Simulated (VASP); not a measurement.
Calculation: revTPSS meta-GGA, VASP's PBE PAW potentials (set 64) (plane waves; VASP).

The input files of a VASP run:

### KPOINTS
```
Automatic mesh
0
Gamma
5 5 5
0 0 0
```

**POSCAR**
```
CsPbCl3
5.7129060
  1.0000000407   0.0000000000   0.0000000000
  0.0000000000   1.0000000407   0.0000000000
  0.0000000000   0.0000000000   1.0000000407
Cs Pb Cl
1 1 3
direct
  0.0000000000   0.0000000000   0.0000000000
  0.5000000000   0.5000000000   0.5000000000
  0.5000000000   0.0000000000   0.5000000000
  0.0000000000   0.5000000000   0.5000000000
  0.5000000000   0.5000000000   0.0000000000
```

KPOINTS_OPT:
```
k-points along high-symmetry lines
10
Line-mode
Reciprocal
  0.000000   0.000000   0.000000 ! GAMMA
  0.000000   0.500000   0.000000 ! X

  0.000000   0.500000   0.000000 ! X
  0.500000   0.500000   0.000000 ! M

  0.500000   0.500000   0.000000 ! M
  0.000000   0.000000   0.000000 ! GAMMA

  0.000000   0.000000   0.000000 ! GAMMA
  0.500000   0.500000   0.500000 ! R

  0.500000   0.500000   0.500000 ! R
  0.000000   0.500000   0.000000 ! X

  0.500000   0.500000   0.500000 ! R
  0.500000   0.500000   0.000000 ! M
```

**INCAR**
```
SYSTEM = CsPbCl3
PREC = Accurate
ENCUT = 520
EDIFF = 1E-7
NELM = 100
ALGO = Normal
LREAL = .FALSE.
LASPH = .TRUE.
ISMEAR = -5
METAGGA = RTPSS
LMIXTAU = .TRUE.
LMAXMIX = 4
LWAVE = .FALSE.
LCHARG = .FALSE.
LORBIT = 11
NEDOS = 601
ISIF = 2
LEFG = .TRUE.
```

POTCAR, in this order: Cs_sv Pb_d Cl (PBE.64 set). Program: vasp_std.

Output of the run:

**OSZICAR**
```
       N       E                     dE             d eps       ncg     rms          rms(c)
DAV:   1     0.512137855719E+03    0.51214E+03   -0.19886E+04   738   0.172E+03
DAV:   2     0.129599446793E+03   -0.38254E+03   -0.37336E+03   672   0.484E+02
DAV:   3     0.469679577057E+02   -0.82631E+02   -0.81085E+02   824   0.261E+02
DAV:   4     0.414153470448E+02   -0.55526E+01   -0.55272E+01   816   0.762E+01
DAV:   5     0.411604879152E+02   -0.25486E+00   -0.25180E+00   904   0.159E+01    0.667E+00
DAV:   6     0.420940188591E+02    0.93353E+00   -0.13432E+01   564   0.426E+01    0.338E+00
DAV:   7     0.450294056923E+02    0.29354E+01   -0.16926E+00   656   0.175E+01    0.168E+00
DAV:   8     0.447589883909E+02   -0.27042E+00   -0.11519E+00   584   0.843E+00    0.120E+00
DAV:   9     0.448719380950E+02    0.11295E+00   -0.17311E-01   600   0.393E+00    0.103E+00
DAV:  10     0.447458244358E+02   -0.12611E+00   -0.40431E-02   652   0.195E+00    0.389E-01
DAV:  11     0.447429116697E+02   -0.29128E-02   -0.36459E-02   540   0.220E+00    0.258E-01
DAV:  12     0.446944109165E+02   -0.48501E-01   -0.39177E-02   544   0.152E+00    0.118E-01
DAV:  13     0.446904802638E+02   -0.39307E-02   -0.12839E-03   734   0.374E-01    0.525E-02
DAV:  14     0.446872644782E+02   -0.32158E-02   -0.89755E-04   594   0.220E-01    0.320E-02
DAV:  15     0.446864882765E+02   -0.77620E-03   -0.60297E-04   648   0.259E-01    0.364E-02
DAV:  16     0.446862016555E+02   -0.28662E-03   -0.94531E-05   596   0.897E-02    0.146E-02
DAV:  17     0.446862003353E+02   -0.13202E-05   -0.15228E-05   596   0.337E-02    0.751E-03
DAV:  18     0.446861773028E+02   -0.23032E-04   -0.67517E-06   604   0.229E-02    0.215E-03
DAV:  19     0.446861698856E+02   -0.74172E-05   -0.14366E-06   630   0.102E-02    0.213E-03
DAV:  20     0.446861689170E+02   -0.96854E-06   -0.75193E-07   610   0.647E-03    0.574E-04
DAV:  21     0.446861687680E+02   -0.14901E-06   -0.12877E-07   418   0.372E-03    0.645E-04
DAV:  22     0.446861687164E+02   -0.51650E-07   -0.19509E-08   394   0.153E-03
   1 F= 0.44686169E+02 E0= 0.44686169E+02  d E =0.000000E+00
       N       E                     dE             ncg
       N       E                     dE             ncg
       N       E                     dE             ncg
       N       E                     dE             ncg
       N       E                     dE             ncg
       N       E                     dE             ncg
```

**OUTCAR**
```
------------------------ aborting loop because EDIFF is reached ----------------------------------------
  FORCE on cell =-STRESS in cart. coord.  units (eV):
  Direction    XX          YY          ZZ          XY          YZ          ZX
  --------------------------------------------------------------------------------------
  Total       -0.1042411     -0.1042411     -0.1042411      0.0000000      0.0000000     -0.0000000
  in kB       -0.8957326     -0.8957326     -0.8957326      0.0000000      0.0000000     -0.0000000
  external PRESSURE =      -0.8957326 kB  Pullay stress =       0.0000000 kB
  volume of cell :      186.45
      direct lattice vectors                 reciprocal lattice vectors
     5.712906232  0.000000000  0.000000000     0.175042257  0.000000000  0.000000000
     0.000000000  5.712906232  0.000000000     0.000000000  0.175042257  0.000000000
     0.000000000  0.000000000  5.712906232     0.000000000  0.000000000  0.175042257
 POSITION                                       TOTAL-FORCE (eV/Angst)
 -----------------------------------------------------------------------------------
      0.00000      0.00000      0.00000         0.000000      0.000000      0.000000
      2.85645      2.85645      2.85645         0.000000      0.000000      0.000000
      2.85645      0.00000      2.85645         0.000000      0.000000      0.000000
      0.00000      2.85645      2.85645         0.000000      0.000000      0.000000
      2.85645      2.85645      0.00000         0.000000      0.000000      0.000000
 -----------------------------------------------------------------------------------
    total drift:                               -0.000000     -0.000000     -0.000000
  FREE ENERGIE OF THE ION-ELECTRON SYSTEM (eV)
  ---------------------------------------------------
  free  energy   TOTEN  =        44.6861687164 eV

  energy  without entropy=       44.6861687164  energy(sigma->0) =       44.68616872

 total charge

# of ion       s       p       d       tot
------------------------------------------
    1        1.884   4.732   0.009   6.625
    2        1.520   0.401   9.835  11.756
    3        1.574   3.518   0.000   5.092
    4        1.574   3.518   0.000   5.092
    5        1.574   3.518   0.000   5.092
--------------------------------------------------
tot          8.126  15.686   9.844  33.656

 Electric field gradients after diagonalization (V/A^2)
 (convention: |V_zz| > |V_xx| > |V_yy|)
----------------------------------------------------------------------
 ion       V_xx      V_yy      V_zz     asymmetry (V_yy - V_xx)/ V_zz
----------------------------------------------------------------------
   1      -0.000     0.000     0.000       0.020
   2      -0.000    -0.000     0.000       0.241
   3     -43.584   -43.584    87.168       0.000
   4     -43.584   -43.584    87.168       0.000
   5     -43.584   -43.584    87.168       0.000
```
(Selected blocks of OUTCAR.)

The compound is CsPbCl3 in the cubic perovskite structure, the ideal cubic form; the compound distorts at low or room temperature. It was relaxed first, which changed the volume by +6 %.
